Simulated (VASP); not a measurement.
Output of a VASP run:

File OUTCAR:
```
 ion  position               nearest neighbor table
   1  0.250  0.250  0.250-   3 2.42   3 2.42   3 2.42   3 2.42
   2  0.750  0.750  0.750-   3 2.42   3 2.42   3 2.42   3 2.42
   3  0.000  0.000  0.000-   2 2.42   2 2.42   2 2.42   1 2.42   2 2.42   1 2.42   1 2.42   1 2.42
  LATTYP: Found a face centered cubic cell.
 ALAT       =     5.5955872828
 Subroutine PRICEL returns:
 Original cell was already a primitive cell.
 Subroutine GETGRP returns: Found 48 space group operations
The static configuration has the point symmetry O_h .
The dynamic configuration has the point symmetry O_h .
 Subroutine INISYM returns: Found 48 space group operations
 Subroutine IBZKPT returns following result:
 Found     16 irreducible k-points:

 Following reciprocal coordinates:
            Coordinates               Weight
  0.000000  0.000000  0.000000      1.000000
  0.166667  0.000000  0.000000      8.000000
  0.333333  0.000000  0.000000      8.000000
  0.500000  0.000000  0.000000      4.000000
  0.166667  0.166667  0.000000      6.000000
  0.333333  0.166667  0.000000     24.000000
  0.500000  0.166667  0.000000     24.000000
 -0.333333  0.166667  0.000000     24.000000
 -0.166667  0.166667  0.000000     12.000000
  0.333333  0.333333  0.000000      6.000000
  0.500000  0.333333  0.000000     24.000000
 -0.333333  0.333333  0.000000     12.000000
  0.500000  0.500000  0.000000      3.000000
  0.500000  0.333333  0.166667     24.000000
 -0.333333  0.333333  0.166667     24.000000
 -0.333333  0.500000  0.166667     12.000000
   k-points           NKPTS =     16   k-points in BZ     NKDIM =     16   number of bands    NBANDS=     10
   number of dos      NEDOS =    301   number of ions     NIONS =      3
   total plane-waves  NPLWV =  27000
   dimension x,y,z NGX =    30 NGY =   30 NGZ =   30
   dimension x,y,z NGXF=    60 NGYF=   60 NGZF=   60
   ions per type =               2   1
   PREC   = accura    normal or accurate (medium, high low for compatibility)
   ISTART =      0    job   : 0-new  1-cont  2-samecut
   ICHARG =      2    charge: 1-file 2-atom 10-const
   ISPIN  =      1    spin polarized calculation?
   LNONCOLLINEAR =      F non collinear calculations
   LSORBIT =      F    spin-orbit coupling
   INIWAV =      1    electr: 0-lowe 1-rand  2-diag
   ENCUT  =  520.0 eV  38.22 Ry    6.18 a.u.   7.36  7.36  7.36*2*pi/ulx,y,z
   NELM   =    100;   NELMIN=  2; NELMDL= -5     # of ELM steps
   EDIFF  = 0.1E-05   stopping-criterion for ELM
   LREAL  =      F    real-space projection
   NLSPLINE    = F    spline interpolate recip. space projectors
   LMAXMIX     =    2 max onsite mixed and CHGCAR
   VOSKOWN=      0    Vosko Wilk Nusair interpolation
   EDIFFG = -.2E-01   stopping-criterion for IOM
   NSW    =     60    number of steps for IOM
   NBLOCK =      1;   KBLOCK =     60    inner block; outer block
   IBRION =      2    ionic relax: 0-MD 1-quasi-New 2-CG
   NFREE  =      1    steps in history (QN), initial steepest desc. (CG)
   ISIF   =      3    stress and relaxation
   ISYM   =      2    0-nonsym 1-usesym 2-fastsym
   TEIN   =    0.0    initial temperature
   TEBEG  =    0.0;   TEEND  =   0.0 temperature during run
   SMASS  =  -3.00    Nose mass-parameter (am)
   PSTRESS=    0.0 pullay stress
   NELECT =      12.0000    total number of electrons
   EFERMI =   0.00;   METHOD = LEGACY
   ISMEAR =     0;   SIGMA  =   0.05  broadening in eV -4-tet -1-fermi 0-gaus
   IALGO  =     38    algorithm
   LDIAG  =      T    sub-space diagonalisation (order eigenvalues)
   IMIX   =      4    mixing-type and parameters
     AMIX     =   0.40;   BMIX     =  1.00
     AMIX_MAG =   1.60;   BMIX_MAG =  1.00
     AMIN     =   0.10
   GGA     = PE    functional components
   VOSKOWN =     0    Vosko Wilk Nusair interpolation
   LHFCALC =     F    Hartree Fock is set to
   LHFONE  =     F    Hartree Fock one center treatment
   AEXX    =    0.0000 exact exchange contribution
   IVDW    =    11    specifies the selected vdW correction
   LEPSILON=     F    determine dielectric tensor
...
```

### OSZICAR
```
       N       E                     dE             d eps       ncg     rms          rms(c)
DAV:   1     0.371718875853E+02    0.37172E+02   -0.56718E+03   320   0.118E+03
DAV:   2    -0.574575297377E+01   -0.42918E+02   -0.40972E+02   384   0.193E+02
DAV:   3    -0.120595355537E+02   -0.63138E+01   -0.62907E+01   580   0.566E+01
DAV:   4    -0.122683424308E+02   -0.20881E+00   -0.20866E+00   478   0.132E+01
DAV:   5    -0.122728144145E+02   -0.44720E-02   -0.44715E-02   524   0.154E+00    0.399E+00
DAV:   6    -0.119803368908E+02    0.29248E+00   -0.63066E-01   342   0.364E+00    0.308E+00
DAV:   7    -0.119640241687E+02    0.16313E-01   -0.19338E-01   446   0.223E+00    0.184E+00
DAV:   8    -0.119745815534E+02   -0.10557E-01   -0.34699E-02   416   0.128E+00    0.581E-01
DAV:   9    -0.119739228385E+02    0.65871E-03   -0.22467E-03   424   0.276E-01    0.216E-01
DAV:  10    -0.119744344986E+02   -0.51166E-03   -0.11932E-03   354   0.225E-01    0.123E-01
DAV:  11    -0.119744326663E+02    0.18323E-05   -0.55551E-05   460   0.626E-02    0.328E-02
DAV:  12    -0.119744388114E+02   -0.61451E-05   -0.80459E-06   374   0.227E-02    0.267E-03
DAV:  13    -0.119744386899E+02    0.12151E-06   -0.10448E-06   382   0.804E-03
   1 F= -.12556655E+02 E0= -.12556655E+02  d E =-.125567E+02
```

OUTCAR:
```
------------------------ aborting loop because EDIFF is reached ----------------------------------------
 Edisp (eV)   -0.58222
  FORCE on cell =-STRESS in cart. coord.  units (eV):
  Direction    XX          YY          ZZ          XY          YZ          ZX
  --------------------------------------------------------------------------------------
  Total       0.00664     0.00664     0.00664     0.00000     0.00000     0.00000
  in kB       0.24271     0.24271     0.24271     0.00000     0.00000     0.00000
  external pressure =        0.24 kB  Pullay stress =        0.00 kB
  volume of cell :       43.80
      direct lattice vectors                 reciprocal lattice vectors
     0.000000000  2.797793641  2.797793641    -0.178712251  0.178712251  0.178712251
     2.797793641  0.000000000  2.797793641     0.178712251 -0.178712251  0.178712251
     2.797793641  2.797793641  0.000000000     0.178712251  0.178712251 -0.178712251
 POSITION                                       TOTAL-FORCE (eV/Angst)
 -----------------------------------------------------------------------------------
      1.39890      1.39890      1.39890         0.000000      0.000000      0.000000
      4.19669      4.19669      4.19669        -0.000000     -0.000000     -0.000000
      0.00000      0.00000      0.00000        -0.000000     -0.000000     -0.000000
 -----------------------------------------------------------------------------------
    total drift:                                0.000000     -0.000000      0.000000
  FREE ENERGIE OF THE ION-ELECTRON SYSTEM (eV)
  ---------------------------------------------------
  free  energy   TOTEN  =       -12.5566553826 eV

  energy  without entropy=      -12.5566553826  energy(sigma->0) =      -12.55665538

 reached required accuracy - stopping structural energy minimisation
```
(Selected blocks of OUTCAR.)

POSCAR:
```
Li2S
1
   -0.0000000000     2.7977936414     2.7977936414
    2.7977936414    -0.0000000000     2.7977936414
    2.7977936414     2.7977936414     0.0000000000
Li S
2 1
Direct
  0.2500000000   0.2500000000   0.2500000000
  0.7500000000   0.7500000000   0.7500000000
  0.0000000000   0.0000000000   0.0000000000
```

Task: Reconstruct the remaining input files.

Result: This is not unique; one that fits is the input of the run itself, PBE GGA with D3 dispersion (zero damping), plane waves, VASP's PBE PAW potentials (set 64).

KPOINTS:
```
Regular mesh
0
Gamma
6 6 6
```

INCAR:
```
# general
SYSTEM=Li2S
PREC  =Accurate
ENCUT =520
LREAL =.FALSE.
LASPH =.TRUE.

# electronic loop
EDIFF =1E-6
NELM  =100
ALGO  =Normal

# smearing
ISMEAR=0
SIGMA =0.05

# functional
GGA   =PE
IVDW  =11

# ions
IBRION=2
NSW   =60
ISIF  =3
EDIFFG=-0.02

# output
LWAVE =.FALSE.
LCHARG=.FALSE.
```

POTCAR, in this order: Li_sv S (PBE.64 set). Program: vasp_std.

The compound is Li2S in the antifluorite structure. It was relaxed first, which changed the volume by -6 %. The start is the result of an earlier pass.
